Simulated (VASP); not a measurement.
# MnSi: magnetic orders, part 3 of 4

Aim: compare collinear orders of MnSi. The start is a cell from a database of measured crystal structures.

VASP 6.6.1, plane waves and PAW; the level of theory is named at each step.

Still holding for the runs below: The magnetic state follows from one typed start and may not be the lowest.

So far, largest spin moment in the PAW sphere (μB): step 2 (magnetic order, 8 atoms, start order ferro, PBE, from parallel moments) 1.01; step 3 (magnetic order, 16 atoms, start order antiferro q=(1/2,1/2,1/2), PBE, from moments of both signs) 0.688.

The database entry behind the starting cell differs from later determinations by our own check (0.1 to 0.3 % short, probably kX units), so it need not match the best structure at ambient conditions.

**4. Magnetic order, 16 atoms, start order antiferro q=(0,0,1/2)**

Level of this step: PBE, spin-polarised, from moments of both signs; plane waves and PAW (Mn_pv, Si) (VASP).

INCAR reads:

```
SYSTEM = MnSi
PREC = Normal
ENCUT = 350
EDIFF = 1E-06
NELM = 150
ISMEAR = -1
SIGMA = 0.15
LREAL = .FALSE.
ALGO = Normal
GGA = PE
NBANDS = 96
ISPIN = 2
MAGMOM = 3.5 -3.5 3.5 -3.5 3.5 -3.5 -3.5 3.5 0 0 0 0 0 0 0 0
LASPH = .TRUE.
LMAXMIX = 4
LORBIT = 11
LWAVE = .FALSE.
LCHARG = .FALSE.
KPAR = 4
AMIX = 0.2
BMIX = 1E-04
AMIX_MAG = 0.8
BMIX_MAG = 1E-04
```

POSCAR reads:

```
MnSi
1.0
    4.5480000000      0.0000000000      0.0000000000
    0.0000000000      4.5480000000      0.0000000000
    0.0000000000      0.0000000000      9.0960000000
Mn Si
8 8
Direct
    0.1380000000      0.1380000000      0.0690000000
    0.1380000000      0.1380000000      0.5690000000
    0.3620000000      0.8620000000      0.3190000000
    0.3620000000      0.8620000000      0.8190000000
    0.6380000000      0.3620000000      0.4310000000
    0.6380000000      0.3620000000      0.9310000000
    0.8620000000      0.6380000000      0.1810000000
    0.8620000000      0.6380000000      0.6810000000
    0.8460000000      0.8460000000      0.4230000000
    0.8460000000      0.8460000000      0.9230000000
    0.6540000000      0.1540000000      0.1730000000
    0.6540000000      0.1540000000      0.6730000000
    0.3460000000      0.6540000000      0.0770000000
    0.3460000000      0.6540000000      0.5770000000
    0.1540000000      0.3460000000      0.3270000000
    0.1540000000      0.3460000000      0.8270000000
```

KPOINTS reads:

```
Automatic mesh
0
Gamma
8 8 4
0 0 0
```

PAW data sets: Mn_pv and Si (PBE family, release 64).

Run with:

```console
$ mpirun -np 4 vasp_std
```

The program printed:

```text
[... set-up lines as in an earlier step ...]
 entering main loop
       N       E                     dE             d eps       ncg     rms          rms(c)
DAV:   1     0.146824847755E+04    0.14682E+04   -0.55329E+04 37608   0.130E+03
DAV:   2     0.977197219730E+01   -0.14585E+04   -0.13697E+04 34560   0.430E+02
DAV:   3    -0.129180179541E+03   -0.13895E+03   -0.13127E+03 37400   0.146E+02
DAV:   4    -0.134326065576E+03   -0.51459E+01   -0.50659E+01 41368   0.272E+01
[...]
DAV:  27    -0.123067975865E+03   -0.25506E-05   -0.52217E-06 34776   0.111E-02    0.144E-02
DAV:  28    -0.123067980938E+03   -0.50730E-05   -0.30311E-05 40872   0.295E-02    0.462E-03
DAV:  29    -0.123067981597E+03   -0.65846E-06   -0.21025E-06 25240   0.602E-03
   1 F= -.12306798E+03 E0= -.12252067E+03  d E =-.109463E+01  mag=    -0.0000
```

Elapsed: 5.2 min, on 4 MPI ranks of Intel Xeon 6975P-C (Granite Rapids), shared host; peak memory 4.1 GiB; 20 min of CPU time.

From OUTCAR (step 4):

```text
  Total       -6.0561688     -5.7177290     -6.5958041      0.0000000      0.0000000     -0.3603372
  in kB      -51.5723822    -48.6903377    -56.1677425      0.0000000      0.0000000     -3.0685156
  external PRESSURE =     -52.1434875 kB  Pullay stress =       0.0000000 kB

 POSITION                                       TOTAL-FORCE (eV/Angst)
 -----------------------------------------------------------------------------------
      0.62762      0.62762      0.62762        -0.132823     -0.115025     -0.228311
      0.62762      0.62762      5.17562        -0.132823     -0.115025     -0.228311
      1.64638      3.92038      2.90162         0.086942      0.070872      0.010908
      1.64638      3.92038      7.44962         0.086942      0.070872      0.010908
      2.90162      1.64638      3.92038        -0.086942      0.070872     -0.010908
      2.90162      1.64638      8.46838        -0.086942      0.070872     -0.010908
      3.92038      2.90162      1.64638         0.132823     -0.115025      0.228311
      3.92038      2.90162      6.19438         0.132823     -0.115025      0.228311
      3.84761      3.84761      3.84761        -0.043767     -0.006295     -0.040897
      3.84761      3.84761      8.39561        -0.043767     -0.006295     -0.040897
      2.97439      0.70039      1.57361         0.086796      0.050448     -0.076780
      2.97439      0.70039      6.12161         0.086796      0.050448     -0.076780
      1.57361      2.97439      0.70039        -0.086796      0.050448      0.076780
      1.57361      2.97439      5.24839        -0.086796      0.050448      0.076780
      0.70039      1.57361      2.97439         0.043767     -0.006295      0.040897
      0.70039      1.57361      7.52239         0.043767     -0.006295      0.040897
 -----------------------------------------------------------------------------------
    total drift:                               -0.000007     -0.000006      0.000000

  FREE ENERGIE OF THE ION-ELECTRON SYSTEM (eV)
  ---------------------------------------------------
  free  energy   TOTEN  =      -123.0679815968 eV

  energy  without entropy=     -121.9733536492  energy(sigma->0) =     -122.52066762

 magnetization (x)
# of ion       s       p       d       tot
------------------------------------------
    1       -0.004  -0.007  -0.608  -0.619
    2        0.004   0.007   0.608   0.619
    3        0.005   0.008   1.003   1.016
    4       -0.005  -0.008  -1.003  -1.016
    5        0.005   0.008   1.003   1.016
    6       -0.005  -0.008  -1.003  -1.016
    7        0.004   0.007   0.608   0.619
    8       -0.004  -0.007  -0.608  -0.619
    9       -0.008  -0.023   0.000  -0.032
   10        0.008   0.023   0.000   0.032
   11       -0.002  -0.008   0.000  -0.010
   12        0.002   0.008   0.000   0.010
   13        0.002   0.008   0.000   0.010
[...]
--------------------------------------------------
tot          0.000   0.000   0.000   0.000

[... 3 further parts left out ...]
[key lines of the parts left out:]
E-fermi :  10.8568
```

The largest moment at the end is 1.02 μB, and the moments of the cell sum to 0.00 μB.

**5. Magnetic order, 16 atoms, start order antiferro q=(0,0,1/2) (run 2)**

Edit INCAR of step 4 so:

```diff
@@ -12,3 +12,3 @@
 ISPIN = 2
-MAGMOM = 3.5 -3.5 3.5 -3.5 3.5 -3.5 -3.5 3.5 0 0 0 0 0 0 0 0
+MAGMOM = 3.5 -3.5 3.5 -3.5 -3.5 3.5 3.5 -3.5 0 0 0 0 0 0 0 0
 LASPH = .TRUE.
```

POSCAR is that of step 4.

KPOINTS is that of step 4.

Run with:

```console
$ mpirun -np 4 vasp_std
```

The program printed:

```text
[... set-up lines as in an earlier step ...]
 entering main loop
       N       E                     dE             d eps       ncg     rms          rms(c)
DAV:   1     0.146799973474E+04    0.14680E+04   -0.55334E+04 37600   0.130E+03
DAV:   2     0.949240610975E+01   -0.14585E+04   -0.13695E+04 34560   0.430E+02
DAV:   3    -0.129575072030E+03   -0.13907E+03   -0.13171E+03 37464   0.146E+02
DAV:   4    -0.134636734255E+03   -0.50617E+01   -0.49899E+01 41288   0.271E+01
[...]
DAV:  20    -0.123067980014E+03   -0.47980E-05   -0.23090E-05 40112   0.200E-02    0.739E-03
DAV:  21    -0.123067981638E+03   -0.16241E-05   -0.41091E-06 29120   0.130E-02    0.300E-03
DAV:  22    -0.123067982069E+03   -0.43115E-06   -0.45057E-07 18704   0.351E-03
   1 F= -.12306798E+03 E0= -.12252079E+03  d E =-.109439E+01  mag=    -0.0000
```

Elapsed: 4.8 min, on 4 MPI ranks; peak memory 4.1 GiB; 19 min of CPU time.

OUTCAR, selected parts (step 5):

```text
  Total       -6.0640761     -5.7246375     -6.6043475      0.0000000      0.0000000      0.3595891
  in kB      -51.6397181    -48.7491683    -56.2404955      0.0000000      0.0000000      3.0621449
  external PRESSURE =     -52.2097940 kB  Pullay stress =       0.0000000 kB

 POSITION                                       TOTAL-FORCE (eV/Angst)
 -----------------------------------------------------------------------------------
      0.62762      0.62762      0.62762        -0.086897     -0.070838      0.010996
      0.62762      0.62762      5.17562        -0.086897     -0.070838      0.010996
      1.64638      3.92038      2.90162         0.132803      0.114956     -0.228560
      1.64638      3.92038      7.44962         0.132803      0.114956     -0.228560
      2.90162      1.64638      3.92038        -0.132803      0.114956      0.228560
      2.90162      1.64638      8.46838        -0.132803      0.114956      0.228560
      3.92038      2.90162      1.64638         0.086897     -0.070838     -0.010996
      3.92038      2.90162      6.19438         0.086897     -0.070838     -0.010996
      3.84761      3.84761      3.84761        -0.086742     -0.050396     -0.076752
      3.84761      3.84761      8.39561        -0.086742     -0.050396     -0.076752
      2.97439      0.70039      1.57361         0.043871      0.006279     -0.040980
      2.97439      0.70039      6.12161         0.043871      0.006279     -0.040980
      1.57361      2.97439      0.70039        -0.043871      0.006279      0.040980
      1.57361      2.97439      5.24839        -0.043871      0.006279      0.040980
      0.70039      1.57361      2.97439         0.086742     -0.050396      0.076752
      0.70039      1.57361      7.52239         0.086742     -0.050396      0.076752
 -----------------------------------------------------------------------------------
    total drift:                               -0.000007     -0.000055      0.000001

  FREE ENERGIE OF THE ION-ELECTRON SYSTEM (eV)
  ---------------------------------------------------
  free  energy   TOTEN  =      -123.0679820695 eV

  energy  without entropy=     -121.9735880851  energy(sigma->0) =     -122.52078508

 magnetization (x)
# of ion       s       p       d       tot
------------------------------------------
    1        0.005   0.008   1.003   1.016
    2       -0.005  -0.008  -1.003  -1.016
    3        0.004   0.007   0.610   0.621
    4       -0.004  -0.007  -0.610  -0.621
    5       -0.004  -0.007  -0.610  -0.621
    6        0.004   0.007   0.610   0.621
    7        0.005   0.008   1.003   1.016
    8       -0.005  -0.008  -1.003  -1.016
    9        0.002   0.008   0.000   0.010
   10       -0.002  -0.008   0.000  -0.010
   11       -0.008  -0.023   0.000  -0.032
   12        0.008   0.023   0.000   0.032
   13       -0.008  -0.023   0.000  -0.032
[...]
--------------------------------------------------
tot          0.000   0.000   0.000   0.000

[... 2 parts as in an earlier step ...]

[... 1 further part left out ...]
[key lines of the parts left out:]
E-fermi :  10.8569
```

The largest moment at the end is 1.02 μB, and the moments of the cell sum to 0.00 μB.

**6. Magnetic order, 16 atoms, start order antiferro q=(0,1/2,1/2)**

INCAR is that of step 5.

POSCAR reads:

```
MnSi
1.0
    4.5480000000      0.0000000000      0.0000000000
    0.0000000000      9.0960000000      0.0000000000
    0.0000000000      4.5480000000      4.5480000000
Mn Si
8 8
Direct
    0.1380000000      0.0000000000      0.1380000000
    0.1380000000      0.5000000000      0.1380000000
    0.3620000000      0.1120000000      0.6380000000
    0.3620000000      0.6120000000      0.6380000000
    0.6380000000      0.7500000000      0.8620000000
    0.6380000000      0.2500000000      0.8620000000
    0.8620000000      0.1380000000      0.3620000000
    0.8620000000      0.6380000000      0.3620000000
    0.8460000000      0.0000000000      0.8460000000
    0.8460000000      0.5000000000      0.8460000000
    0.6540000000      0.9040000000      0.3460000000
    0.6540000000      0.4040000000      0.3460000000
    0.3460000000      0.2500000000      0.1540000000
    0.3460000000      0.7500000000      0.1540000000
    0.1540000000      0.8460000000      0.6540000000
    0.1540000000      0.3460000000      0.6540000000
```

KPOINTS reads:

```
Automatic mesh
0
Gamma
8 4 8
0 0 0
```

Run with:

```console
$ mpirun -np 4 vasp_std
```

The program printed:

```text
[... set-up lines as in an earlier step ...]
 entering main loop
       N       E                     dE             d eps       ncg     rms          rms(c)
DAV:   1     0.146863701824E+04    0.14686E+04   -0.55419E+04 37744   0.130E+03
DAV:   2     0.960315290492E+01   -0.14590E+04   -0.13694E+04 34560   0.430E+02
DAV:   3    -0.129720991383E+03   -0.13932E+03   -0.13190E+03 37400   0.146E+02
DAV:   4    -0.134816056764E+03   -0.50951E+01   -0.50236E+01 41272   0.272E+01
[...]
DAV:  20    -0.123041930259E+03   -0.17058E-05   -0.11872E-05 37728   0.161E-02    0.633E-03
DAV:  21    -0.123041931380E+03   -0.11212E-05   -0.76166E-06 23904   0.140E-02    0.426E-03
DAV:  22    -0.123041931700E+03   -0.31972E-06   -0.11837E-06 19656   0.586E-03
   1 F= -.12304193E+03 E0= -.12250004E+03  d E =-.108379E+01  mag=     0.0000
```

Run time: 5.3 min. Hardware: 4 MPI ranks; peak memory 4.2 GiB.

Parts of OUTCAR (step 6):

```text
  Total       -6.0956626     -6.1199649     -6.4784256      0.0000000     -0.2755050      0.0000000
  in kB      -51.9086982    -52.1156487    -55.1681852      0.0000000     -2.3461119      0.0000000
  external PRESSURE =     -53.0641774 kB  Pullay stress =       0.0000000 kB

 POSITION                                       TOTAL-FORCE (eV/Angst)
 -----------------------------------------------------------------------------------
      0.62762      0.62762      0.62762        -0.115469     -0.014976     -0.178435
      0.62762      5.17562      0.62762        -0.115469     -0.014976     -0.178435
      1.64638      3.92038      2.90162         0.152465      0.122501     -0.076191
      1.64638      8.46838      2.90162         0.152465      0.122501     -0.076191
      2.90162     10.74238      3.92038        -0.115469      0.014976      0.178435
      2.90162      6.19438      3.92038        -0.115469      0.014976      0.178435
      3.92038      2.90162      1.64638         0.152465     -0.122501      0.076191
      3.92038      7.44962      1.64638         0.152465     -0.122501      0.076191
      3.84761      3.84761      3.84761        -0.054471     -0.036452     -0.072420
      3.84761      8.39561      3.84761        -0.054471     -0.036452     -0.072420
      2.97439      9.79639      1.57361         0.017475      0.015167     -0.064869
      2.97439      5.24839      1.57361         0.017475      0.015167     -0.064869
      1.57361      2.97439      0.70039        -0.054471      0.036452      0.072420
      1.57361      7.52239      0.70039        -0.054471      0.036452      0.072420
      0.70039     10.66961      2.97439         0.017475     -0.015167      0.064869
      0.70039      6.12161      2.97439         0.017475     -0.015167      0.064869
 -----------------------------------------------------------------------------------
    total drift:                                0.000630     -0.000006     -0.000003

  FREE ENERGIE OF THE ION-ELECTRON SYSTEM (eV)
  ---------------------------------------------------
  free  energy   TOTEN  =      -123.0419316998 eV

  energy  without entropy=     -121.9581401255  energy(sigma->0) =     -122.50003591

 magnetization (x)
# of ion       s       p       d       tot
------------------------------------------
    1        0.005   0.009   0.871   0.885
    2       -0.005  -0.009  -0.871  -0.885
    3        0.005   0.007   0.741   0.753
    4       -0.005  -0.007  -0.741  -0.753
    5       -0.005  -0.009  -0.871  -0.885
    6        0.005   0.009   0.871   0.885
    7        0.005   0.007   0.741   0.753
    8       -0.005  -0.007  -0.741  -0.753
    9       -0.004  -0.015   0.000  -0.020
   10        0.004   0.015   0.000   0.020
   11       -0.001  -0.002   0.000  -0.003
   12        0.001   0.002   0.000   0.003
   13       -0.004  -0.015   0.000  -0.020
[...]
--------------------------------------------------
tot          0.000   0.000   0.000   0.000

[... 1 part as in an earlier step ...]

[... 2 further parts left out ...]
[key lines of the parts left out:]
E-fermi :  10.8607
```

Spin moment in the PAW sphere by atom:

```
atom  spin moment in the PAW sphere (μB)
 Mn1                               0.885
 Mn2                              -0.885
 Mn3                               0.753
 Mn4                              -0.753
 Mn5                              -0.885
 Mn6                               0.885
 Mn7                               0.753
 Mn8                              -0.753
 Si9                              -0.020
Si10                               0.020
Si11                              -0.003
Si12                               0.003
Si13                              -0.020
Si14                               0.020
Si15                               0.003
Si16                              -0.003
```

The largest moment at the end is 0.89 μB, and the moments of the cell sum to 0.00 μB.

(Continued in part 4 of 4.)

[Lines on the potential files, build, host, timing and source positions are cut from VASP's logs without a mark.]

[Logs are printed without paths, hosts, clocks, repeated set-up lines and the standing remarks that a program may print on its own settings, such as how far it seeks lower states.]

[Hosts, paths, dates, database ids (printed as entryN), source tags and the programs' standing remarks are cut or masked in the printed files.]

[Runs that stopped without an error message from VASP are left out.]

[In band tables of VASP the shares of atoms and orbitals are scaled to a sum of 1 inside the atoms' spheres.]
